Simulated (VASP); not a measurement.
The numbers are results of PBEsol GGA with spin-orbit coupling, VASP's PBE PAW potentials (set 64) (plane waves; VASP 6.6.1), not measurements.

The input files of a VASP run:

### POSCAR
```
TiO2
1
    2.6694451643    -2.6685282893    -0.0080086902
    2.6694451643     2.6685282893    -0.0080086902
   -2.6121538071     0.0000000000     4.7900833195
Ti O
2 4
Direct
  0.1280630849   0.8719369151   0.2500000000
  0.8719369151   0.1280630849   0.7500000000
  0.3309957699   0.0865348599   0.6650644365
  0.6690042301   0.9134651401   0.3349355635
  0.9134651401   0.6690042301   0.8349355635
  0.0865348599   0.3309957699   0.1650644365
```

**KPOINTS_OPT**
```
k-points along high-symmetry lines
7
Line-mode
Reciprocal
  0.000000   0.000000   0.000000 ! GAMMA
  0.000000   0.000000   0.500000 ! A

  0.000000   0.000000   0.500000 ! A
 -0.420568   0.420568   0.500000 ! I_2

 -0.579432  -0.420568   0.500000 ! I
 -0.500000  -0.500000   0.500000 ! M_2

 -0.500000  -0.500000   0.500000 ! M_2
  0.000000   0.000000   0.000000 ! GAMMA

  0.000000   0.000000   0.000000 ! GAMMA
 -0.500000   0.500000   0.000000 ! Y

 -0.500000   0.000000   0.500000 ! L_2
  0.000000   0.000000   0.000000 ! GAMMA

  0.000000   0.000000   0.000000 ! GAMMA
 -0.500000   0.000000   0.000000 ! V_2
```

KPOINTS:
```
Automatic mesh
0
G
6 6 4
0 0 0
```

### INCAR
```
SYSTEM = TiO2
PREC = Accurate; ENCUT = 520; LREAL = F
LASPH = T
EDIFF = 1E-6; NELM = 100; ALGO = Normal
LMAXMIX = 4
ISMEAR = 0; SIGMA = 0.05
GGA = PS; GGA_COMPAT = F
MAGMOM = 0 0 0 0 0 0 0 0 0 0 0 0 0 0 0 0 0 0
LSORBIT = T
LWAVE = F; LCHARG = F
```

POTCAR, in this order: Ti_sv O (PBE.64 set). Program: vasp_ncl.

The run wrote:

OSZICAR:
```
       N       E                     dE             d eps       ncg     rms          rms(c)
DAV:   1     0.769667612262E+03    0.76967E+03   -0.24266E+04  5264   0.202E+03
DAV:   2     0.951225802127E+02   -0.67455E+03   -0.64998E+03  5400   0.629E+02
DAV:   3    -0.601919799747E+02   -0.15531E+03   -0.15130E+03  6928   0.255E+02
DAV:   4    -0.717940061403E+02   -0.11602E+02   -0.11575E+02  7584   0.764E+01
DAV:   5    -0.724960549407E+02   -0.70205E+00   -0.70176E+00  8016   0.150E+01    0.330E+01
DAV:   6    -0.566709522411E+02    0.15825E+02   -0.11150E+02  7512   0.104E+02    0.128E+01
DAV:   7    -0.562903271291E+02    0.38063E+00   -0.15192E+01  7408   0.303E+01    0.787E+00
DAV:   8    -0.563001053905E+02   -0.97783E-02   -0.26309E+00  7192   0.159E+01    0.292E+00
DAV:   9    -0.562235053600E+02    0.76600E-01   -0.10246E+00  7416   0.936E+00    0.114E+00
DAV:  10    -0.562285089383E+02   -0.50036E-02   -0.10077E-01  6952   0.246E+00    0.284E-01
DAV:  11    -0.562277784750E+02    0.73046E-03   -0.77474E-03  7280   0.644E-01    0.102E-01
DAV:  12    -0.562277920825E+02   -0.13607E-04   -0.76146E-04  7056   0.170E-01    0.446E-02
DAV:  13    -0.562278188472E+02   -0.26765E-04   -0.23635E-04  7296   0.151E-01    0.487E-02
DAV:  14    -0.562278011208E+02    0.17726E-04   -0.13225E-04  7384   0.103E-01    0.587E-03
DAV:  15    -0.562278033694E+02   -0.22486E-05   -0.16526E-05  7704   0.312E-02    0.110E-02
DAV:  16    -0.562278027864E+02    0.58301E-06   -0.72264E-06  6704   0.267E-02
   1 F= -.56227803E+02 E0= -.56227803E+02  d E =-.233647E-18  mag=    -0.0000     0.0000    -0.0000
       N       E                     dE             ncg
       N       E                     dE             ncg
```

### OUTCAR
```
------------------------ aborting loop because EDIFF is reached ----------------------------------------
  FORCE on cell =-STRESS in cart. coord.  units (eV):
  Direction    XX          YY          ZZ          XY          YZ          ZX
  --------------------------------------------------------------------------------------
  Total       -0.0768472     -0.0634610     -0.0803520      0.0000000      0.0000000     -0.0777966
  in kB       -1.8071070     -1.4923231     -1.8895243      0.0000000      0.0000000     -1.8294330
  external PRESSURE =      -1.7296514 kB  Pullay stress =       0.0000000 kB
  volume of cell :       68.13
      direct lattice vectors                 reciprocal lattice vectors
     2.669445164 -2.668528289 -0.008008690     0.187611782 -0.187369196  0.102309459
     2.669445164  2.668528289 -0.008008690     0.187611782  0.187369196  0.102309459
    -2.612153807  0.000000000  4.790083319     0.000627348  0.000000000  0.209106745
 POSITION                                       TOTAL-FORCE (eV/Angst)
 -----------------------------------------------------------------------------------
      2.01641      1.98505      1.18951         0.000000      0.017550     -0.000000
      0.71033     -1.98505      3.58455        -0.000000     -0.017550     -0.000000
     -0.62268     -0.65235      3.18237         0.001623     -0.015197     -0.010442
      3.34941      0.65235      1.59170        -0.001623      0.015197      0.010442
      2.04334     -0.65235      3.98674        -0.001623     -0.015197      0.010442
      0.68340      0.65235      0.78733         0.001623      0.015197     -0.010442
 -----------------------------------------------------------------------------------
    total drift:                                0.000000      0.000000     -0.000000
  FREE ENERGIE OF THE ION-ELECTRON SYSTEM (eV)
  ---------------------------------------------------
  free  energy   TOTEN  =       -56.2278027864 eV

  energy  without entropy=      -56.2278027864  energy(sigma->0) =      -56.22780279

 Ion:    1  E_soc:     -0.0099889

 Ion:    2  E_soc:     -0.0099889

 Ion:    3  E_soc:     -0.0002207

 Ion:    4  E_soc:     -0.0002207

 Ion:    5  E_soc:     -0.0002207

 Ion:    6  E_soc:     -0.0002207
```
(Selected blocks of OUTCAR.)

The structure comes from a computed database's TiO2 entry (C2/c); how it stands against other phases isn't given here. It was relaxed first.
